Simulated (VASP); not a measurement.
VASP runs on RuSi (atoms displaced from the space group 198 structure) share one base input (revPBE GGA, plane waves, VASP's PBE PAW potentials (set 64)) and change the settings named in each case.

POSCAR:
```
RuSi
1
    4.7000000000     0.0000000000     0.0000000000
    0.0000000000     4.7000000000     0.0000000000
    0.0000000000     0.0000000000     4.7000000000
Si Ru
4 4
Direct
  0.1585640000   0.3321640000   0.6550740000
  0.6608270000   0.1596980000   0.3389020000
  0.8477150000   0.8412520000   0.8329550000
  0.3380430000   0.6645870000   0.1716200000
  0.8736190000   0.6233590000   0.3725680000
  0.3644030000   0.8749130000   0.6256570000
  0.1319590000   0.1244130000   0.1313790000
  0.6248710000   0.3796160000   0.8718440000
```

INCAR:
```
! general
SYSTEM =RuSi
PREC   =Accurate
ENCUT  =300
LREAL  =F
LASPH  =T

! electronic loop
EDIFF  =1E-6
NELM   =100
ALGO   =Normal
LMAXMIX=4

! smearing
ISMEAR =-1
SIGMA  =0.02

! functional
GGA    =RE

! ions
ISIF   =2

! output
LWAVE  =F
LCHARG =F
```

KPOINTS:
```
Automatic mesh
0
Gamma
4 4 4
0 0 0
```

POTCAR, in this order: Si Ru_pv (PBE.64 set). Program: vasp_std.

```
change                        E(σ→0) (eV/atom)  pressure (GPa)  largest force (eV/Å)  −TS (eV)
----------------------------  ----------------  --------------  --------------------  --------
base run                               -7.5606            8.59                 1.230   -0.0011
ENCUT = 120                             3.0749        -1011.90                 2.237   -0.0036
KPOINTS 5×5×5 Γ-centred mesh           -7.5603            8.57                 1.237   -0.0004
ISYM = 0                               -7.5606            8.59                 1.230   -0.0011
NBANDS = 100                           -7.5606            8.59                 1.230   -0.0011
GGA = RP                               -7.4574            9.42                 1.239   -0.0010
```
 Energies of different potentials or functionals have different zeros.

Left out are runs that ran out of time, are held back, or changed the cell or the kind of run, fixed moments of cells without a moment, rows past the twelfth, gaps on odd meshes, pressures of charged cells and columns that move by less than the noise.

The structure is a typed RuSi crystal. The cell was not relaxed at this level, its atoms were moved at random.
